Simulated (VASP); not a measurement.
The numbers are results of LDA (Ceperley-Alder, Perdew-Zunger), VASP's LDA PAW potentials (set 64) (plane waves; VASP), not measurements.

Input for VASP

File POSCAR:
```
TiS2
3.410
  0.5000000000  -0.8660255132   0.0000000000
  0.5000000000   0.8660255132   0.0000000000
  0.0000000000   0.0000000000   1.6715542522
Ti S
1 2
Cart
  0.0000000000   0.0000000000   0.0000000000
  0.5000000000   0.2886757484   0.4178885630
  0.5000000000  -0.2886757484   1.2536656891
```

**INCAR**
```
SYSTEM = TiS2
PREC = Accurate
ENCUT = 300
EDIFF = 1E-6
NELM = 100
ALGO = Normal
LREAL = .FALSE.
LASPH = .TRUE.
ISMEAR = 0
SIGMA = 0.2
LMAXMIX = 4
LWAVE = .FALSE.
LCHARG = .FALSE.
ISIF = 2
```

File KPOINTS:
```
Automatic mesh
0
Gamma
8 8 4
0 0 0
```

POTCAR, in this order: Ti_sv S (LDA.64 set). Program: vasp_std.

What will the output report for the number of irreducible k-points (NKPTS), largest plane-wave count, number of space-group operations, FFT grid (NGX, NGY, NGZ)?

```
Property                                      Result
--------------------------------------  ------------
number of irreducible k-points (NKPTS)            35
largest plane-wave count                         701
number of space-group operations                  12
FFT grid (NGX, NGY, NGZ)                20 × 20 × 32
```

The structure is a typed TiS2 crystal (P-3m1). The cell was not relaxed at this level. The run is one of a series of settings (GGA removed, POTCAR Ti_sv S (LDA.64 set) against the base run), some of them coarse on purpose.
